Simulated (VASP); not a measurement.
Computed with PBE GGA, VASP's PBE PAW potentials (set 64) (plane waves; VASP).

Input for VASP

INCAR:
```
SYSTEM = La
PREC = Accurate
ENCUT = 250
EDIFF = 1E-6
NELM = 100
ALGO = Normal
LREAL = .FALSE.
LASPH = .TRUE.
ISMEAR = 1
SIGMA = 0.1
GGA = PE
LMAXMIX = 6
LWAVE = .FALSE.
LCHARG = .FALSE.
ISIF = 2
```

File POSCAR:
```
La
1.0
  1.9405930000  -3.2402980000   0.0000000000
  1.9405930000   3.2402980000   0.0000000000
  0.0000000000   0.0000000000  12.0553800000
La
4
Cart
  0.0000000000   0.0000000000   6.0276900000
  0.0000000000   0.0000000000   0.0000000000
  1.9405930000   1.0801014935   3.0138450000
  2.0303376639  -1.0801014935   9.0415350000
```

File KPOINTS:
```
K-points
0
Gamma
8 8 3
0 0 0
```

POTCAR, in this order: La (PBE.64 set). Program: vasp_std.

Output of the run:

### OSZICAR
```
       N       E                     dE             d eps       ncg     rms          rms(c)
DAV:   1     0.480546937806E+03    0.48055E+03   -0.98424E+03  3560   0.119E+03
DAV:   2     0.704226234314E+02   -0.41012E+03   -0.40631E+03  5200   0.400E+02
DAV:   3    -0.737346562377E+01   -0.77796E+02   -0.77094E+02  6258   0.212E+02
DAV:   4    -0.175537166136E+02   -0.10180E+02   -0.99949E+01  6600   0.772E+01
DAV:   5    -0.192361511224E+02   -0.16824E+01   -0.16204E+01  7040   0.288E+01    0.467E+00
DAV:   6    -0.194752008060E+02   -0.23905E+00   -0.25205E+00  6800   0.120E+01    0.236E+00
DAV:   7    -0.194976909064E+02   -0.22490E-01   -0.43854E-01  6696   0.479E+00    0.559E-01
DAV:   8    -0.195030488559E+02   -0.53579E-02   -0.10769E-01  6752   0.196E+00    0.289E-01
DAV:   9    -0.195041150634E+02   -0.10662E-02   -0.18058E-02  6104   0.794E-01    0.708E-02
DAV:  10    -0.195044429594E+02   -0.32790E-03   -0.32883E-03  6896   0.326E-01    0.576E-02
DAV:  11    -0.195045640462E+02   -0.12109E-03   -0.75577E-04  6432   0.135E-01    0.192E-02
DAV:  12    -0.195045870123E+02   -0.22966E-04   -0.18514E-04  5320   0.566E-02    0.898E-03
DAV:  13    -0.195045943913E+02   -0.73790E-05   -0.62365E-05  5352   0.332E-02    0.442E-03
DAV:  14    -0.195045961369E+02   -0.17456E-05   -0.17157E-05  4272   0.216E-02    0.290E-03
DAV:  15    -0.195045964661E+02   -0.32924E-06   -0.52990E-06  3800   0.147E-02
   1 F= -.19504596E+02 E0= -.19504600E+02  d E =0.111695E-04
```

File OUTCAR:
```
------------------------ aborting loop because EDIFF is reached ----------------------------------------
  FORCE on cell =-STRESS in cart. coord.  units (eV):
  Direction    XX          YY          ZZ          XY          YZ          ZX
  --------------------------------------------------------------------------------------
  Total       -1.5324228     -0.2952784     -0.2209604      0.0718241      0.0000000      0.0000000
  in kB      -16.1941770     -3.1204123     -2.3350420      0.7590157      0.0000000      0.0000000
  external PRESSURE =      -7.2165438 kB  Pullay stress =       0.0000000 kB
  volume of cell :      151.61
      direct lattice vectors                 reciprocal lattice vectors
     1.940593000 -3.240298000  0.000000000     0.257653202 -0.154306795  0.000000000
     1.940593000  3.240298000  0.000000000     0.257653202  0.154306795  0.000000000
     0.000000000  0.000000000 12.055380000     0.000000000  0.000000000  0.082950517
 POSITION                                       TOTAL-FORCE (eV/Angst)
 -----------------------------------------------------------------------------------
      0.00000      0.00000      6.02769         0.008890     -0.000301      0.001145
      0.00000      0.00000      0.00000         0.008890     -0.000301     -0.001145
      1.94059      1.08010      3.01384         0.013089     -0.026544      0.000000
      2.03034     -1.08010      9.04153        -0.030868      0.027146      0.000000
 -----------------------------------------------------------------------------------
    total drift:                               -0.000638     -0.000711     -0.000000
  FREE ENERGIE OF THE ION-ELECTRON SYSTEM (eV)
  ---------------------------------------------------
  free  energy   TOTEN  =       -19.5045964661 eV

  energy  without entropy=      -19.5046076356  energy(sigma->0) =      -19.50460019
```
(Selected blocks of OUTCAR.)

At this cut-off the stress carries a Pulay error, which pulls relaxed volumes low.

The crystal is La in a distorted dhcp structure: the cell is strained away from hexagonal (the in-plane angle is 118.17°) and the fourth atom is shifted along x from its ideal site. Neither the cell nor the atoms were relaxed at this level. The run is one of a series of settings (ENCUT = 250 against the base run), some of them coarse on purpose.
